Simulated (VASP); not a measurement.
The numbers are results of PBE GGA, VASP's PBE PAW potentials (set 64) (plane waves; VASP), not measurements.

Input for VASP

File POSCAR:
```
NbC(100) slab
56.9802120
  0.0556277192   0.0000000000   0.0000000000
  0.0000000000   0.0556277192   0.0000000000
  0.0000000000   0.0000000000   0.5000000008
Nb C
6 6
Cart
  0.0000000000   0.0278138596   0.1542125385
  0.0278138596   0.0000000000   0.1916804467
  0.0000000000   0.0278138596   0.2298669449
  0.0278138596   0.0556277192   0.2701330560
  0.0000000000   0.0278138596   0.3083195542
  0.0278138596   0.0000000000   0.3457874624
  0.0000000000   0.0278138596   0.1906411226
  0.0278138596   0.0000000000   0.1509776916
  0.0000000000   0.0278138596   0.2693046362
  0.0278138596   0.0000000000   0.2306953646
  0.0000000000   0.0278138596   0.3490223093
  0.0278138596   0.0000000000   0.3093588782
```

KPOINTS:
```
K-points
0
Gamma
  9 9 1
0 0 0
```

### INCAR
```
ALGO=Normal
DIPOL=0.5 0.5 0.5
EDIFF=1E-6
ENCUT=450
GGA=PE
IDIPOL=3
ISMEAR=1
LASPH=.True.
LCHARG=.False.
LDIPOL=.True.
LMAXMIX=4
LORBIT=11
LREAL=.False.
LVHAR=.True.
LWAVE=.False.
NELM=100
NELMIN=4
PREC=Normal
SIGMA=0.1
SYSTEM=NbC(100) slab
```

POTCAR, in this order: Nb_sv C (PBE.64 set). Program: vasp_std. Read from the step before: WAVECAR.

Task: Predict the energy per atom (σ→0), band gap (on the k-mesh).

Result: 
energy per atom (σ→0): -10.132 eV/atom
band gap (on the k-mesh): none (metal, semimetal or under 0.01 eV)

OSZICAR:
```
       N       E                     dE             d eps       ncg     rms          rms(c)
DAV:   1    -0.121581778754E+03   -0.12158E+03   -0.30726E-04  2748   0.971E-02    0.303E-02
DAV:   2    -0.121582101125E+03   -0.32237E-03   -0.27615E-03  2836   0.266E-01    0.783E-02
DAV:   3    -0.121581717527E+03    0.38360E-03   -0.19641E-03  2844   0.218E-01    0.170E-02
DAV:   4    -0.121581708012E+03    0.95145E-05   -0.11312E-04  2468   0.484E-02    0.275E-03
DAV:   5    -0.121581708315E+03   -0.30290E-06   -0.73373E-06  2036   0.116E-02
   1 F= -.12158171E+03 E0= -.12158041E+03  d E =-.390711E-02
```

The cell is a thin slab with vacuum, built from NbC (rock salt): (100) face.
